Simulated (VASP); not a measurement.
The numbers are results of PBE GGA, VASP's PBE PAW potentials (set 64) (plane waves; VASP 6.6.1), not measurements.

A VASP calculation is set up with these files.

File KPOINTS:
```
Automatic mesh
0
M
  2 2 1
0 0 0
```

**POSCAR**
```
Mo37 less a layer
1
    9.4542504652     0.0000000000    -0.0000000000
    4.7271252326     6.6851645328    -0.0000000000
    0.0000000000    -0.0000000000    20.6914615183
Mo
28
Direct
  0.0000000000   0.0000000000   0.4461520000
  0.3333330000   0.0000000000   0.4461520000
  0.6666670000   0.0000000000   0.4461520000
  0.0000000000   0.3333330000   0.4461520000
  0.3333330000   0.3333330000   0.4461520000
  0.6666670000   0.3333330000   0.4461520000
  0.0000000000   0.6666670000   0.4461520000
  0.3333330000   0.6666670000   0.4461520000
  0.6666670000   0.6666670000   0.4461520000
 -0.1666670000   0.3333330000   0.5538480000
  0.1666670000   0.3333330000   0.5538480000
  0.5000000000   0.3333330000   0.5538480000
 -0.1666670000   0.6666670000   0.5538480000
  0.1666670000   0.6666670000   0.5538480000
  0.5000000000   0.6666670000   0.5538480000
 -0.1666670000   1.0000000000   0.5538480000
  0.1666670000   1.0000000000   0.5538480000
  0.5000000000   1.0000000000   0.5538480000
  0.0000000000   0.0000000000   0.6615440000
  0.3333330000   0.0000000000   0.6615440000
  0.6666670000   0.0000000000   0.6615440000
  0.0000000000   0.3333330000   0.6615440000
  0.3333330000   0.3333330000   0.6615440000
  0.6666670000   0.3333330000   0.6615440000
  0.0000000000   0.6666670000   0.6615440000
  0.3333330000   0.6666670000   0.6615440000
  0.6666670000   0.6666670000   0.6615440000
  0.4583330000   0.4166670000   0.7538750000
```

**INCAR**
```
SYSTEM = Mo37 less a layer
PREC = Normal
ENCUT = 400
EDIFF = 1E-5
NELM = 100
ALGO = Fast
LREAL = Auto
LASPH = .TRUE.
ISMEAR = 1
SIGMA = 0.1
GGA = PE
LMAXMIX = 4
LWAVE = .FALSE.
LCHARG = .FALSE.
NELMIN = 4
ISYM = 0
IBRION = 2
ISIF = 2
NSW = 60
EDIFFG = -0.03
```

POTCAR, in this order: Mo (PBE.64 set). Program: vasp_std.

Output of the run:

**OUTCAR**
```
 ion  position               nearest neighbor table
   1  0.000  0.000  0.446-   4 2.73   6 2.73   7 2.73   8 2.73  16 2.73  17 2.73   2 3.15   3 3.15
                            10 3.15  14 3.15
   2  0.333  0.000  0.446-  17 2.73   5 2.73   8 2.73   4 2.73  18 2.73   9 2.73   1 3.15  11 3.15
                            15 3.15   3 3.15
   3  0.667  0.000  0.446-  16 2.73   7 2.73   9 2.73   6 2.73  18 2.73   5 2.73   1 3.15  12 3.15
                            13 3.15   2 3.15
   4  0.000  0.333  0.446-   1 2.73   2 2.73   9 2.73  10 2.73  11 2.73   7 2.73   5 3.15   6 3.15
                            17 3.15  13 3.15
   5  0.333  0.333  0.446-  11 2.73   2 2.73   7 2.73  12 2.73   3 2.73   8 2.73   4 3.15  18 3.15
                            14 3.15   6 3.15
   6  0.667  0.333  0.446-  10 2.73   3 2.73   1 2.73  12 2.73   8 2.73   9 2.73   4 3.15  16 3.15
                            15 3.15   5 3.15
   7  0.000  0.667  0.446-   1 2.73   3 2.73   5 2.73  13 2.73  14 2.73   4 2.73   8 3.15   9 3.15
                            16 3.15  11 3.15
   8  0.333  0.667  0.446-  14 2.73   2 2.73   1 2.73  15 2.73   5 2.73   6 2.73   7 3.15  17 3.15
                            12 3.15   9 3.15
   9  0.667  0.667  0.446-  13 2.73   3 2.73   4 2.73  15 2.73   2 2.73   6 2.73   7 3.15  18 3.15
                            10 3.15   8 3.15
  10  0.833  0.333  0.554-  24 2.73   6 2.73  16 2.73  15 2.73  22 2.73   4 2.73  17 2.73  13 2.73
                            12 3.15  19 3.15   1 3.15  27 3.15   9 3.15  11 3.15
  11  0.167  0.333  0.554-  23 2.73   5 2.73  18 2.73  17 2.73  22 2.73   4 2.73  13 2.73  14 2.73
                            12 3.15  20 3.15   2 3.15  25 3.15   7 3.15  10 3.15
  12  0.500  0.333  0.554-  16 2.73  18 2.73  14 2.73  23 2.73  24 2.73   6 2.73   5 2.73  15 2.73
                            10 3.15  11 3.15  21 3.15   3 3.15  26 3.15   8 3.15
  13  0.833  0.667  0.554-  27 2.73   9 2.73  18 2.73  16 2.73  25 2.73   7 2.73  10 2.73  11 2.73
                            15 3.15  21 3.15   3 3.15  22 3.15   4 3.15  14 3.15
  14  0.167  0.667  0.554-  26 2.73   8 2.73  17 2.73  12 2.73  25 2.73   7 2.73  16 2.73  11 2.73
                            15 3.15  19 3.15   1 3.15  23 3.15   5 3.15  13 3.15
  15  0.500  0.667  0.554-  17 2.73  18 2.73  10 2.73  26 2.73  27 2.73   9 2.73   8 2.73  12 2.73
                            13 3.15  14 3.15  20 3.15   2 3.15  24 3.15   6 3.15
  16  0.833  0.000  0.554-  21 2.73   3 2.73  12 2.73  13 2.73  10 2.73  19 2.73   1 2.73  14 2.73
                            18 3.15  24 3.15  25 3.15   7 3.15   6 3.15  17 3.15
  17  0.167  0.000  0.554-  20 2.73   2 2.73  14 2.73  15 2.73  11 2.73  19 2.73   1 2.73  10 2.73
                            18 3.15  22 3.15  26 3.15   8 3.15   4 3.15  16 3.15
  18  0.500  0.000  0.554-  11 2.73  12 2.73  13 2.73  15 2.73  20 2.73  21 2.73   2 2.73   3 2.73
                            16 3.15  17 3.15  23 3.15  27 3.15   5 3.15   9 3.15
  19  0.000  0.000  0.662-  22 2.73  24 2.73  25 2.73  26 2.73  16 2.73  17 2.73  20 3.15  21 3.15
                            10 3.15  14 3.15
  20  0.333  0.000  0.662-  17 2.73  22 2.73  23 2.73  26 2.73  18 2.73  27 2.73  19 3.15  15 3.15
                            11 3.15  21 3.15
  21  0.667  0.000  0.662-  16 2.73  24 2.73  25 2.73  27 2.73  18 2.73  23 2.73  19 3.15  13 3.15
                            12 3.15  20 3.15  28 3.38
  22  0.000  0.333  0.662-  19 2.73  20 2.73  27 2.73  11 2.73  10 2.73  25 2.73  23 3.15  24 3.15
                            17 3.15  13 3.15
  23  0.333  0.333  0.662-  28 2.54  11 2.73  20 2.73  25 2.73  12 2.73  21 2.73  26 2.73  22 3.15
                            18 3.15  14 3.15  24 3.15
  24  0.667  0.333  0.662-  28 2.54  10 2.73  21 2.73  19 2.73  12 2.73  27 2.73  26 2.73  22 3.15
                            16 3.15  15 3.15  23 3.15
  25  0.000  0.667  0.662-  19 2.73  21 2.73  23 2.73  14 2.73  13 2.73  22 2.73  26 3.15  27 3.15
                            16 3.15  11 3.15
  26  0.333  0.667  0.662-  28 2.54  14 2.73  20 2.73  19 2.73  15 2.73  24 2.73  23 2.73  25 3.15
                            17 3.15  12 3.15  27 3.15
  27  0.667  0.667  0.662-  13 2.73  21 2.73  22 2.73  15 2.73  20 2.73  24 2.73  25 3.15  18 3.15
                            10 3.15  26 3.15
  28  0.458  0.417  0.754-  26 2.54  23 2.54  24 2.54  21 3.38
 Subroutine IBZKPT returns following result:
 Found      4 irreducible k-points:

 Following reciprocal coordinates:
            Coordinates               Weight
  0.250000  0.250000  0.000000      2.000000
  0.250000  0.000000  0.000000      2.000000
 -0.250000  0.250000  0.000000      2.000000
 -0.250000  0.500000  0.000000      2.000000
   k-points           NKPTS =      4   k-points in BZ     NKDIM =      4   number of bands    NBANDS=    100
   number of dos      NEDOS =    301   number of ions     NIONS =     28
   total plane-waves  NPLWV = 207360
   dimension x,y,z NGX =    48 NGY =   40 NGZ =  108
   dimension x,y,z NGXF=    96 NGYF=   80 NGZF=  216
   ions per type =              28
   PREC   = normal    normal or accurate (medium, high low for compatibility)
   ISTART =      0    job   : 0-new  1-cont  2-samecut
   ICHARG =      2    charge: 1-file 2-atom 10-const
   ISPIN  =      1    spin polarized calculation?
...
```

### OSZICAR
```
...
RMM:   3    -0.283129076736E+03   -0.34272E-02   -0.51549E-02  1156   0.365E-01    0.284E-01
RMM:   4    -0.283130107111E+03   -0.10304E-02   -0.23242E-02  1064   0.237E-01    0.242E-01
RMM:   5    -0.283128022861E+03    0.20842E-02   -0.65060E-03   964   0.164E-01    0.784E-02
RMM:   6    -0.283128186668E+03   -0.16381E-03   -0.28875E-03  1183   0.869E-02    0.582E-02
RMM:   7    -0.283128163397E+03    0.23271E-04   -0.56231E-04   995   0.475E-02    0.295E-02
RMM:   8    -0.283128174808E+03   -0.11411E-04   -0.30347E-04  1055   0.290E-02    0.220E-02
RMM:   9    -0.283128174692E+03    0.11625E-06   -0.70750E-05   690   0.169E-02
  20 F= -.28312817E+03 E0= -.28312614E+03  d E =-.156122E-01
       N       E                     dE             d eps       ncg     rms          rms(c)
DAV:   1    -0.283130624038E+03   -0.24492E-02   -0.22534E+00   800   0.401E+00    0.233E-01
RMM:   2    -0.283131906885E+03   -0.12828E-02   -0.20508E-02   912   0.359E-01    0.183E-01
RMM:   3    -0.283132764643E+03   -0.85776E-03   -0.11515E-02  1160   0.169E-01    0.142E-01
RMM:   4    -0.283132778531E+03   -0.13888E-04   -0.47422E-03  1026   0.113E-01    0.106E-01
RMM:   5    -0.283132474051E+03    0.30448E-03   -0.15802E-03  1017   0.811E-02    0.460E-02
RMM:   6    -0.283132462552E+03    0.11499E-04   -0.41667E-04  1043   0.406E-02    0.203E-02
RMM:   7    -0.283132471184E+03   -0.86320E-05   -0.16518E-04   950   0.205E-02    0.127E-02
RMM:   8    -0.283132471074E+03    0.11043E-06   -0.26591E-05   489   0.118E-02
  21 F= -.28313247E+03 E0= -.28313018E+03  d E =-.429638E-02
       N       E                     dE             d eps       ncg     rms          rms(c)
DAV:   1    -0.283132694772E+03   -0.22359E-03   -0.80463E-01   808   0.240E+00    0.140E-01
RMM:   2    -0.283133221419E+03   -0.52665E-03   -0.80498E-03   928   0.218E-01    0.114E-01
RMM:   3    -0.283133495319E+03   -0.27390E-03   -0.41603E-03  1162   0.102E-01    0.864E-02
RMM:   4    -0.283133520861E+03   -0.25543E-04   -0.17426E-03  1039   0.681E-02    0.670E-02
RMM:   5    -0.283133398380E+03    0.12248E-03   -0.55336E-04   990   0.492E-02    0.257E-02
RMM:   6    -0.283133398965E+03   -0.58501E-06   -0.16672E-04   932   0.247E-02    0.120E-02
RMM:   7    -0.283133400514E+03   -0.15486E-05   -0.38308E-05   535   0.125E-02
  22 F= -.28313340E+03 E0= -.28313096E+03  d E =-.522582E-02
       N       E                     dE             d eps       ncg     rms          rms(c)
DAV:   1    -0.283134827827E+03   -0.14289E-02   -0.12279E+00   800   0.300E+00    0.172E-01
RMM:   2    -0.283135609593E+03   -0.78177E-03   -0.12015E-02   931   0.269E-01    0.142E-01
RMM:   3    -0.283135927466E+03   -0.31787E-03   -0.58984E-03  1156   0.125E-01    0.103E-01
RMM:   4    -0.283136005681E+03   -0.78215E-04   -0.28546E-03  1062   0.847E-02    0.887E-02
RMM:   5    -0.283135754169E+03    0.25151E-03   -0.69764E-04   902   0.603E-02    0.243E-02
RMM:   6    -0.283135779859E+03   -0.25691E-04   -0.41792E-04  1093   0.314E-02    0.188E-02
RMM:   7    -0.283135777691E+03    0.21676E-05   -0.61956E-05   651   0.164E-02
  23 F= -.28313578E+03 E0= -.28313332E+03  d E =-.237718E-02
       N       E                     dE             d eps       ncg     rms          rms(c)
DAV:   1    -0.283135947133E+03   -0.16727E-03   -0.11380E-01   896   0.912E-01    0.531E-02
RMM:   2    -0.283136027585E+03   -0.80452E-04   -0.12016E-03   943   0.842E-02    0.444E-02
RMM:   3    -0.283136062930E+03   -0.35345E-04   -0.62150E-04  1141   0.394E-02    0.323E-02
RMM:   4    -0.283136070247E+03   -0.73173E-05   -0.27092E-04  1001   0.261E-02    0.272E-02
RMM:   5    -0.283136048024E+03    0.22223E-04   -0.67663E-05   699   0.188E-02    0.795E-03
RMM:   6    -0.283136048535E+03   -0.51111E-06   -0.18710E-05   464   0.997E-03
  24 F= -.28313605E+03 E0= -.28313359E+03  d E =-.264802E-02
       N       E                     dE             d eps       ncg     rms          rms(c)
DAV:   1    -0.283135621706E+03    0.42632E-03   -0.45445E-01   816   0.182E+00    0.104E-01
RMM:   2    -0.283135923556E+03   -0.30185E-03   -0.44304E-03   933   0.163E-01    0.847E-02
RMM:   3    -0.283136062736E+03   -0.13918E-03   -0.23141E-03  1169   0.760E-02    0.638E-02
RMM:   4    -0.283136074674E+03   -0.11938E-04   -0.10307E-03  1040   0.521E-02    0.521E-02
RMM:   5    -0.283135989844E+03    0.84829E-04   -0.24582E-04   901   0.364E-02    0.143E-02
RMM:   6    -0.283135998990E+03   -0.91459E-05   -0.14235E-04   852   0.187E-02    0.107E-02
RMM:   7    -0.283135998031E+03    0.95897E-06   -0.18632E-05   465   0.103E-02
  25 F= -.28313600E+03 E0= -.28313353E+03  d E =-.259752E-02
       N       E                     dE             d eps       ncg     rms          rms(c)
DAV:   1    -0.283135991078E+03    0.79123E-05   -0.19888E-01   816   0.121E+00    0.684E-02
RMM:   2    -0.283136093044E+03   -0.10197E-03   -0.16806E-03   904   0.105E-01    0.544E-02
RMM:   3    -0.283136151431E+03   -0.58387E-04   -0.91914E-04  1145   0.489E-02    0.411E-02
RMM:   4    -0.283136157450E+03   -0.60190E-05   -0.44315E-04  1034   0.340E-02    0.337E-02
RMM:   5    -0.283136120666E+03    0.36784E-04   -0.11232E-04   845   0.237E-02    0.951E-03
RMM:   6    -0.283136121697E+03   -0.10311E-05   -0.31847E-05   518   0.118E-02
  26 F= -.28313612E+03 E0= -.28313366E+03  d E =-.272118E-02
       N       E                     dE             d eps       ncg     rms          rms(c)
DAV:   1    -0.283136082729E+03    0.37937E-04   -0.50471E-02   832   0.609E-01    0.351E-02
RMM:   2    -0.283136102656E+03   -0.19928E-04   -0.41620E-04   891   0.538E-02    0.289E-02
RMM:   3    -0.283136110041E+03   -0.73848E-05   -0.19350E-04   965   0.242E-02    0.202E-02
RMM:   4    -0.283136114139E+03   -0.40980E-05   -0.10742E-04   795   0.166E-02    0.173E-02
RMM:   5    -0.283136103323E+03    0.10817E-04   -0.26436E-05   495   0.121E-02    0.514E-03
RMM:   6    -0.283136103530E+03   -0.20784E-06   -0.86082E-06   458   0.696E-03
  27 F= -.28313610E+03 E0= -.28313364E+03  d E =-.270302E-02
       N       E                     dE             d eps       ncg     rms          rms(c)
DAV:   1    -0.283136117748E+03   -0.14426E-04   -0.18040E-02   848   0.364E-01    0.208E-02
RMM:   2    -0.283136124218E+03   -0.64700E-05   -0.13799E-04   869   0.319E-02    0.167E-02
RMM:   3    -0.283136125600E+03   -0.13818E-05   -0.47819E-05   587   0.143E-02    0.115E-02
RMM:   4    -0.283136127522E+03   -0.19223E-05   -0.33254E-05   527   0.105E-02
  28 F= -.28313613E+03 E0= -.28313367E+03  d E =-.272701E-02
       N       E                     dE             d eps       ncg     rms          rms(c)
DAV:   1    -0.283136420902E+03   -0.29530E-03   -0.67228E-01   800   0.220E+00    0.141E-01
RMM:   2    -0.283136714674E+03   -0.29377E-03   -0.58305E-03   890   0.199E-01    0.112E-01
RMM:   3    -0.283136795776E+03   -0.81102E-04   -0.26237E-03  1103   0.899E-02    0.660E-02
RMM:   4    -0.283136826579E+03   -0.30803E-04   -0.98135E-04  1046   0.574E-02    0.351E-02
RMM:   5    -0.283136827013E+03   -0.43339E-06   -0.37554E-04  1038   0.319E-02    0.234E-02
RMM:   6    -0.283136814178E+03    0.12835E-04   -0.10713E-04   783   0.177E-02    0.118E-02
RMM:   7    -0.283136813627E+03    0.55119E-06   -0.18038E-05   468   0.986E-03
  29 F= -.28313681E+03 E0= -.28313431E+03  d E =-.686104E-03
       N       E                     dE             d eps       ncg     rms          rms(c)
DAV:   1    -0.283136813841E+03    0.33702E-06   -0.42063E-03   928   0.175E-01    0.115E-02
RMM:   2    -0.283136814711E+03   -0.86997E-06   -0.28588E-05   503   0.151E-02    0.878E-03
RMM:   3    -0.283136814350E+03    0.36090E-06   -0.70168E-06   458   0.703E-03    0.514E-03
RMM:   4    -0.283136815420E+03   -0.10699E-05   -0.49478E-06   456   0.519E-03
  30 F= -.28313682E+03 E0= -.28313431E+03  d E =-.687897E-03
```

OUTCAR:
```
------------------------ aborting loop because EDIFF is reached ----------------------------------------
  FORCE on cell =-STRESS in cart. coord.  units (eV):
  Direction    XX          YY          ZZ          XY          YZ          ZX
  --------------------------------------------------------------------------------------
  Total      -24.6019520    -23.4872853     -0.3281228     -0.0095214     -0.0522039     -0.0488131
  in kB      -30.1404532    -28.7748477     -0.4019912     -0.0116649     -0.0639563     -0.0598021
  external PRESSURE =     -19.7724307 kB  Pullay stress =       0.0000000 kB
  volume of cell :     1307.77
      direct lattice vectors                 reciprocal lattice vectors
     9.454250465  0.000000000  0.000000000     0.105772531 -0.074792475  0.000000000
     4.727125233  6.685164533  0.000000000     0.000000000  0.149584950  0.000000000
     0.000000000  0.000000000 20.691461518     0.000000000  0.000000000  0.048329114
 POSITION                                       TOTAL-FORCE (eV/Angst)
 -----------------------------------------------------------------------------------
     14.17770      6.68138      9.30520         0.000172      0.003035      0.002562
      7.88054      6.68163      9.30550         0.004317     -0.000517     -0.000042
      6.30270      0.00622      9.31063         0.001405      0.016045      0.004323
     11.03004      2.24796      9.36500        -0.001118      0.005790      0.007473
      4.73274      2.24661      9.33546        -0.012403     -0.005903     -0.007956
      7.87423      2.24656      9.33540         0.015306     -0.005220     -0.009288
     12.61032      4.49938      9.30622        -0.004272      0.004808     -0.001975
      6.30276      4.48666      9.31558         0.002363     -0.001694      0.002682
      9.45043      4.49965      9.30623         0.002466      0.004922      0.001165
      9.48393      2.24822     11.45475        -0.015607      0.001701     -0.002621
      3.12080      2.24708     11.45433         0.013588      0.001346      0.001368
      6.30235      2.24528     11.40518        -0.002553      0.014652     -0.010732
     11.02886      4.49149     11.47357        -0.002587     -0.001391      0.008269
      4.71585      4.48382     11.44434         0.002157      0.005589      0.000701
      7.88784      4.48352     11.44388        -0.000221      0.011247      0.006501
      7.88826      0.01174     11.44209         0.001496     -0.009895      0.014825
      1.57474      0.00611     11.47502        -0.000578     -0.007162      0.011219
      4.71524      0.01175     11.44276         0.004015     -0.014878      0.017425
      4.73149      6.63703     13.62086         0.001798     -0.004746     -0.015545
      7.87542      6.63689     13.62136        -0.003933     -0.005412     -0.015593
      6.30207      0.06628     13.71492         0.003822     -0.006970     -0.011257
     11.03140      2.24554     13.56191         0.004440      0.001019     -0.004599
      4.73098      2.24880     13.61736        -0.013216     -0.001851     -0.013330
      7.87694      2.24894     13.61699         0.010210     -0.004698     -0.014443
     12.60314      4.54505     13.61419        -0.010520      0.009732      0.008658
      6.30312      4.43526     13.71653        -0.004433     -0.005299     -0.006949
      9.45761      4.54499     13.61529         0.009195      0.013220      0.004141
      6.30483      2.25878     15.39619        -0.005308     -0.017470      0.023021
 -----------------------------------------------------------------------------------
    total drift:                                0.049905     -0.009154      0.019853
  FREE ENERGIE OF THE ION-ELECTRON SYSTEM (eV)
  ---------------------------------------------------
  free  energy   TOTEN  =      -283.1368154197 eV

  energy  without entropy=     -283.1293084679  energy(sigma->0) =     -283.13431310

 reached required accuracy - stopping structural energy minimisation
```
(Selected blocks of OUTCAR.)

### CONTCAR
```
Mo37 less a layer
   1.00000000000000
     9.4542504651999995    0.0000000000000000    0.0000000000000000
     4.7271252325999997    6.6851645328000000    0.0000000000000000
     0.0000000000000000    0.0000000000000000   20.6914615182999988
  Mo
    28
Direct
     0.9998944619115707    0.9994337208715784    0.4497120096467622
     0.3338094231414102    0.9994705479665016    0.4497267023951544
     0.6661878729743943    0.0009302159298863    0.4499745629581665
     0.9985451923101558    0.3362603126037221    0.4526020545368058
     0.3325642213729779    0.3360587307690294    0.4511742843481529
     0.6648514137539644    0.3360519921825953    0.4511718456373423
     0.9973057438595745    0.6730393608804836    0.4497616032079484
     0.3310902264226180    0.6711370291726081    0.4502138169480155
     0.6630558460463850    0.6730799728970740    0.4497620257419100
     0.8349888043911821    0.3363001417701925    0.5535977238699579
     0.1620300854806725    0.3361292653168436    0.5535775918835513
     0.4986849137688147    0.3358603697252045    0.5512020542664606
     0.8306209352424433    0.6718590586304621    0.5545073148396066
     0.1634509094668279    0.6707124862677034    0.5530949259783009
     0.4989831588895428    0.6706677386329899    0.5530724253311292
     0.8334836704205433    0.0017559121780680    0.5529862175547903
     0.1661070187349635    0.0009140217503455    0.5545775220892971
     0.4978641754100263    0.0017576179134972    0.5530183952698239
     0.0040618431990029    0.9927997512400496    0.6582841724804572
     0.3366141490160235    0.9927784533427929    0.6583082186150749
     0.6616284175030390    0.0099149429922294    0.6628301089262557
     0.9988692340642510    0.3358993992699617    0.6554350185634871
     0.3322143936010384    0.3363871199165410    0.6581147664464617
     0.6649598766527075    0.3364078432193369    0.6580971793691794
     0.9931307206598570    0.6798713791238495    0.6579617750074941
     0.3349729569309619    0.6634486840119063    0.6629075162444903
     0.6604249342143086    0.6798613758952264    0.6580147627078039
     0.4979384005607465    0.3378795555293176    0.7440844051361137
```

The cell holds a wide vacuum, so values per volume refer to the whole cell.

The cell is a thin slab with vacuum, built from Mo (bcc): Mo adatom on the close-packed face, relaxed into a hollow site (one end point of a hop between hollow sites).
